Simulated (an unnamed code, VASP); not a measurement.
## NiO2: VASP beside the unnamed code

One calculation is typed for both programs; each brings its own data sets. How far apart do they land? The cell is taken from a series of runs on this material, whose earlier steps may have relaxed, scaled, displaced or heated it; both programs get it as it stands.

Method: plane waves, with VASP 6.6.1 beside it; PBEsol, in the unnamed code.

### Step 1. The starting structure

The cell holds 3 atoms: 1 Ni and 2 O. Its edges and angles: a = 2.783 Å, b = 2.783 Å, c = 28.308 Å, α = 90.0°, β = 90.0°, γ = 120.0°. Vacuum lies along c.

Structure file:

```cif
data_structure
_symmetry_space_group_name_H-M 'P 1'
_symmetry_Int_Tables_number 1
_cell_length_a 2.7834
_cell_length_b 2.7834
_cell_length_c 28.3080
_cell_angle_alpha 90.000
_cell_angle_beta 90.000
_cell_angle_gamma 120.000
_cell_volume 189.93
loop_
_atom_site_label
_atom_site_type_symbol
_atom_site_fract_x
_atom_site_fract_y
_atom_site_fract_z
_atom_site_occupancy
Ni1 Ni 0.00000 0.00000 0.35326 1
O2 O 0.33333 0.66667 0.38623 1
O3 O 0.66667 0.33333 0.32029 1
```

### Step 2. The unnamed code: zone-centre phonons, PBEsol

The unnamed code runs on its default PAW (the set named soft_2) files.

Second derivatives magnify differences that forces hide, and they need a tight electronic threshold.

Contents of input.yaml:

```yaml
crystal:
  lattice:
    - [2.7833739096, 0.0, 0.0]
    - [-1.3916869548, 2.410472514, 0.0]
    - [0.0, 0.0, 28.308]
  atoms:
    - { symbol: Ni, position: [0.0, 0.0, 0.3532570298] }
    - { symbol: O, position: [0.3333333333, 0.6666666667, 0.3862288871] }
    - { symbol: O, position: [0.6666666667, 0.3333333333, 0.3202851726] }
  periodic: [true, true, false]
kpoints:
  mp_grid: { grid: [12, 12, 1] }
hamiltonian:
  xc: pbesol
scf:
  occupations: { method: fixed }
output:
  eigenvalues: true
phonons:
  method: dfpt
  dielectric: true
  raman: true
```

Launch:

```sh
> dft run input.yaml --threads 8 --pin off --max-ram 14336MiB --backend cpu --events-out ev --progress --plain --runs-dir out
```

Numbers of over 12 decimals in the logs are rounded to 6 here.

The program printed:

```text
Warning: phonons.dielectric: true without phonons.rigid_motions: the static dielectric tensor ε⁰ will be withheld (ε∞, Z* and the rows of modes are given); for a crystal or a slab, whose only rigid motions are the translations, set phonons.rigid_motions: translations
Warning: crystal.symmetry: narrowed to the stabiliser of the run's FFT grids — unitary ops 12 → 6. A phonons.method: dfpt run fills in the rows of the dynamical matrix that it does not solve by its symmetry operations, which is exact only for operations that map its FFT grids onto themselves: filled in by any other, the frequencies could depend on the order in which like atoms are typed, or, by more than the grids' own error, on where the crystal sits among the grids' points. Excluded: 6 operations. The run can therefore solve more perturbations, solve them on more k-points, or both, and cost more. [rest of the remark cut]
Engine: dft, aarch64-unknown-linux-gnu
Pseudopotentials: kind: paw
Pseudopotential: Ni, paw, valence charge 18, recommended cutoff 420 eV (normal), Ni.paw
Pseudopotential: O, paw, valence charge 6, recommended cutoff 420 eV (normal), O.paw
Functional definition: PBEsol
  exchange = pbesol_x
  correlation = pbesol_c
Crystal: 3 atoms, lattice volume = 189.925 Å³
Basis set: ecut = 420 eV, 3755 PW (Γ), exchange–correlation on 40×40×384 points (8 copies of the dense FFT grid, shifted against one another)
Bands: 19, of which v1, the nominal top of the filled ones, is band 15 counted from 1 (14 counted from 0)
Symmetry: 12 space group operations
k-points: 43 of 144 (irreducible under 2 space group operations, time reversal used)
Non-local potential: Ni, projectors of the file, l = 0: 3, l = 1: 2, l = 2: 3, l = 3: 1
Non-local potential: O, projectors of the file, l = 0: 2, l = 1: 2, l = 2: 1
PAW form: soft (Blöchl's): semilocal exchange-correlation on the pseudo side does not see the compensation charge
PAW frozen core: Ni, regenerated for the run's functional, and the local potential with it (the file was generated under x = pbe(κ = 0.804, μ = 0.219515), c = pbe(β = 0.066725))
PAW frozen core: O, regenerated for the run's functional, and the local potential with it (the file was generated under x = pbe(κ = 0.804, μ = 0.219515), c = pbe(β = 0.066725))
PAW one-centre angular grid: Ni, 590 points (default); XC on 64 Gauss nodes
PAW one-centre angular grid: O, 110 points (default); XC on 64 Gauss nodes
Initial density: superposition of atomic densities (neutral atoms: chi_scale 0, normalization atom), corrected by the library's trained network
Initial wavefunctions: pseudopotential atomic-orbital guess
Functional: x = pbesol(κ = 0.804, μ = 0.123457), c = pbesol(β = 0.046)
SCF iter   1: F=—  HF=-6923.851616 eV  |F-HF|=—  |Δ(HF+E_count)|=         —  Δρ=6.42e-3  dr2=3.99e-2  ethr=1.77e-3  ⟨swp⟩=6.4  Hψ=4409  notcnv=0  defer=86
preconditioner: auto → Resta (q_TF=auto, 2.006 Å⁻¹)  ε∞=2.1  [insulator: Δε(μ)=1.349 eV  Ē_g=12.058 eV  n_scr=18 (ndim 8)  ℏωp=12.6 eV  f_vac=0.832  ε∞_Penn≈2.1  vacuum switching on, ρ_ref=1.1e-2 e/Å³]
SCF iter   2: F=—  HF=-6923.836495 eV  |F-HF|=—  |Δ(HF+E_count)|=   1.51e-2  Δρ=1.32e-3  dr2=9.06e-4  ethr=1.33e-4  ⟨swp⟩=3.2  Hψ=2207  notcnv=0  defer=86
SCF iter   3: F=—  HF=-6923.836920 eV  |F-HF|=—  |Δ(HF+E_count)|=   4.25e-4  Δρ=9.97e-4  dr2=1.31e-3  ethr=3.02e-6  ⟨swp⟩=3.6  Hψ=1987  notcnv=0  defer=86
SCF iter   4: F=—  HF=-6923.837083 eV  |F-HF|=—  |Δ(HF+E_count)|=   1.63e-4  Δρ=1.46e-3  dr2=2.73e-3  ethr=3.02e-6  ⟨swp⟩=3.0  Hψ=1817  notcnv=0  defer=86
SCF iter   5: F=—  HF=-6923.836850 eV  |F-HF|=—  |Δ(HF+E_count)|=   2.33e-4  Δρ=1.10e-4  dr2=7.80e-6  ethr=3.02e-6  ⟨swp⟩=3.1  Hψ=1350  notcnv=0  defer=86
SCF iter   6: F=—  HF=-6923.836865 eV  |F-HF|=—  |Δ(HF+E_count)|=   1.52e-5  Δρ=9.97e-5  dr2=1.09e-5  ethr=2.60e-8  ⟨swp⟩=3.2  Hψ=1907  notcnv=0  defer=86
SCF iter   7: F=—  HF=-6923.836864 eV  |F-HF|=—  |Δ(HF+E_count)|=   1.13e-6  Δρ=1.54e-5  dr2=1.44e-7  ethr=2.60e-8  ⟨swp⟩=3.0  Hψ=1548  notcnv=0  defer=86
SCF iter   8: F=—  HF=-6923.836935 eV  |F-HF|=—  |Δ(HF+E_count)|=   7.17e-5  Δρ=1.89e-6  dr2=5.06e-9  ethr=4.81e-10  ⟨swp⟩=3.4  Hψ=1891  notcnv=0  defer=86
SCF iter   9: F=—  HF=-6923.836935 eV  |F-HF|=—  |Δ(HF+E_count)|=  5.01e-10  Δρ=1.23e-6  dr2=1.19e-9  ethr=1.69e-11  ⟨swp⟩=3.6  Hψ=1857  notcnv=0  defer=86
SCF iter  10: F=-6923.836935 eV  HF=-6923.836935 eV  |F-HF|=3.64e-11  |Δ(HF+E_count)|=  1.69e-10  Δρ=8.67e-8  dr2=1.89e-11  ethr=1.00e-12  ⟨swp⟩=21.5  Hψ=9400  notcnv=0
SCF 1 converged in 10 iterations: F = -6923.836935 eV  dr2 = 1.89e-11
  greatest PAW one-centre occupation: 1.000 electrons in one spin orbital (limit 2), on the Ni atom at site 0 (counted from 0), in its partial waves of l = 0
DFPT response loops at Γ: preconditioner auto → none (the input reference at scf.mixing.eps_inf says where Resta's filter doesn't serve); β = 0.50; Broyden in place of MSR1
── the response to a field inside a basis, on 18×18×2 k-points: an SCF that follows is theirs, and a resumed run solves both again ──
Bands: 16, of which v1, the nominal top of the filled ones, is band 15 counted from 1 (14 counted from 0)
k-points: 171 of 648 (irreducible under 2 space group operations, time reversal used)
Initial density: handed on by an earlier stage of this run
Initial wavefunctions: pseudopotential atomic-orbital guess (no wavefunctions were taken with the density)
Eigensolver: Dense (171 Hₖ)
SCF iter   1: F=—  HF=-6923.832561 eV  |F-HF|=—  |Δ(HF+E_count)|=         —  Δρ=2.50e-4  dr2=2.09e-5  ethr=1.00e-1
preconditioner: auto → Resta (q_TF=auto, 2.006 Å⁻¹)  ε∞=4.0  [insulator: Δε(μ)=1.297 eV  Ē_g=7.322 eV  n_scr=18 (ndim 8)  ℏωp=12.6 eV  f_vac=0.832  ε∞_Penn≈4.0  vacuum switching on, ρ_ref=3.9e-3 e/Å³]
SCF iter   2: F=—  HF=-6923.832568 eV  |F-HF|=—  |Δ(HF+E_count)|=   7.14e-6  Δρ=2.23e-4  dr2=6.10e-5  ethr=6.97e-8
SCF iter   3: F=—  HF=-6923.832583 eV  |F-HF|=—  |Δ(HF+E_count)|=   1.51e-5  Δρ=3.45e-4  dr2=1.54e-4  ethr=6.97e-8  recentre
SCF iter   4: F=—  HF=-6923.832565 eV  |F-HF|=—  |Δ(HF+E_count)|=   1.77e-5  Δρ=2.07e-5  dr2=3.48e-7  ethr=6.97e-8
SCF iter   5: F=—  HF=-6923.832566 eV  |F-HF|=—  |Δ(HF+E_count)|=   1.22e-7  Δρ=1.13e-5  dr2=1.97e-7  ethr=1.16e-9
SCF iter   6: F=—  HF=-6923.832566 eV  |F-HF|=—  |Δ(HF+E_count)|=   2.36e-8  Δρ=1.24e-6  dr2=3.09e-9  ethr=6.56e-10
SCF iter   7: F=—  HF=-6923.832566 eV  |F-HF|=—  |Δ(HF+E_count)|=   1.71e-8  Δρ=1.06e-6  dr2=1.58e-9  ethr=1.03e-11
SCF iter   8: F=—  HF=-6923.832566 eV  |F-HF|=—  |Δ(HF+E_count)|=   6.46e-9  Δρ=3.13e-7  dr2=1.37e-10  ethr=5.27e-12
SCF iter   9: F=-6923.832566 eV  HF=-6923.832566 eV  |F-HF|=4.27e-11  |Δ(HF+E_count)|=  5.09e-11  Δρ=6.23e-8  dr2=5.74e-12  ethr=1.00e-12
SCF 1 converged in 9 iterations: F = -6923.832566 eV  dr2 = 5.74e-12
  greatest PAW one-centre occupation: 1.000 electrons in one spin orbital (limit 2), on the Ni atom at site 0 (counted from 0), in its partial waves of l = 1
DFPT response loops at Γ: mixed as the last ones told, above
DFPT response loops at Γ: mixed as the last ones told, above
SCF converged after 10 iterations
Free energy (F): -6923.836935 eV
Harris-Foulkes:  -6923.836935 eV  (|F-HF|=3.64e-11)
Internal energy: -6923.836935 eV  (E = F + TS)
E sigma→0 (E₀):  -6923.836935 eV
Fermi energy:    -8.055402 eV
--- Per-component energies (eV) ---
  E_band       = -960.317507
  E_kinetic    = 623.845499
  E_local      = -80366.131313  (includes V_loc(G=0)·N_el)
  E_nonlocal   = 723.358638
  E_hartree    = 39463.181031
  E_xc         = -228.971010
  E_vxc        = -294.659210  (∫ρ·V_xc dr)
  E_paw        = -1887.555129  (= ΣΔE_a)
  E_vpaw       = -573.097423  (= ΣTr[D̂ρ^β])
  E_aug_tail   = 0.004805  (compensation charges beyond the density's cutoff)
  E_ewald      = 34748.162678
  E_core_change = 0.267865  (= ΣΔE_core)
  E_smearing   = -0.000000  (= −TS)
  E_closure    = -0.000000  (closes the sum)
  Σ components = -6923.836935   (vs F -6923.836935, Δ=0.00e0)
--- Band table (eV; the first three rows and the last of 43) ---
  k-point 0: bands = [... 11 lower, -9.3875, -9.0480, -9.0480, -8.1283, -5.5977, -5.5977, -0.6932, -0.2673]
  k-point 1: bands = [... 11 lower, -9.2465, -9.1438, -8.8957, -8.0673, -5.8401, -5.6547, -0.4659, -0.0954]
  k-point 2: bands = [... 11 lower, -9.3403, -8.8428, -8.7123, -8.0755, -6.3900, -5.7718, 0.1521, 0.4118]
  k-point 42: bands = [... 11 lower, -10.1459, -9.4896, -9.0554, -8.3597, -6.4018, -6.3250, 4.0789, 4.1440]
--- Phonons (Γ-DFPT): 6 representative perturbations + reference, on 43 of 144 k-points (Σ response iterations 33) ---
  ASR residual: 2.060e-4 → 0.000e0 eV/Å²; symmetrization residual: 4.263e-6 eV/Å²
  The last average, over the group as it would stand without the narrowing to the FFT grids, took up to 8.417e-7 eV/Å² of the zone centre's force constants
  ASR residual per site (eV/Å²): 2.06e-4 1.01e-4 9.99e-5
  Γ frequencies (cm⁻¹): 0.00 0.00 0.00 496.92 496.92 571.89 577.99 577.99 659.19
  ε∞ (high-frequency dielectric tensor):
        3.188966    -0.000000     0.000000
        0.000000     3.188966     0.000000
        0.000000     0.000000     1.107258
  α∞ (the layer's polarisability for a field applied outside it; Å, Gaussian; ε∞ is over the cell's 28.308 Å):
        4.931038    -0.000000     0.000000
        0.000000     4.931038     0.000000
        0.000000     0.000000     0.241618
  ε⁰ (static dielectric tensor): not given — the deck does not say what the cell's rigid motions are, and on a molecule in a box or a wire the rigid rotations would enter the sum over the modes at Γ. For a crystal or a slab, whose only rigid motions are the translations, set phonons.rigid_motions: translations.
  Born effective charges Z* (e; rows j = field, columns β = displacement):
    site 0:
         3.69228   -0.00000    0.00000
         0.00000    3.69228    0.00000
         0.00000    0.00000    0.19115
    site 1:
        -1.84614    0.00000   -0.00000
        -0.00000   -1.84614   -0.00000
        -0.00000   -0.00000   -0.09558
    site 2:
        -1.84614    0.00000   -0.00000
        -0.00000   -1.84614   -0.00000
        -0.00000   -0.00000   -0.09558
  Z* charge neutrality: 1.511e-3 e pre-enforcement
  solved inside a basis spanned on kpoints, on 18×18×2 k-points: ε∞ is read to err by 9.5e-3, Z* by 2.1e-2 e (field_mesh: kpoints solves on kpoints); Z* is corrected for what the basis lacks
  Raman tensors (in the event stream and the table raman_tensors.tsv): an entry may err by 1.3e-1 Å², one of the second-order susceptibility by 1.2e-19 pm/V (basis, points and sum rule); their sum over the sites missed zero by 1.776e-15 Å² ahead of its enforcement
  optical modes at Γ without the LO–TO term, one row a degenerate level:
      ω (cm⁻¹)  modes    IR ((D/Å)²/amu)  static Raman (Å⁴/amu)  depolarisation
        496.92      2             0.0000               332.6388           0.750
        571.89      1             0.0000               100.1376           0.099
        577.99      2            30.3763                 0.0000               —
        659.19      1             0.0407                 0.0000               —
```

Run time: 2.8 min. Hardware: 8 threads of Arm Neoverse V2, shared host; peak memory 2.9 GiB.

(Part 1 of 3 ends here.)

[Lines on the potential files, build, host, timing and source positions are cut from VASP's logs without a mark.]

[Logs are printed without paths, hosts, clocks, repeated set-up lines and the standing remarks that a program may print on its own settings, such as how far it seeks lower states.]

[Hosts, paths, dates, database ids (printed as entryN), source tags and the programs' standing remarks are cut or masked in the printed files.]

[VASP runs that did not converge can be left out without a line of their own.]
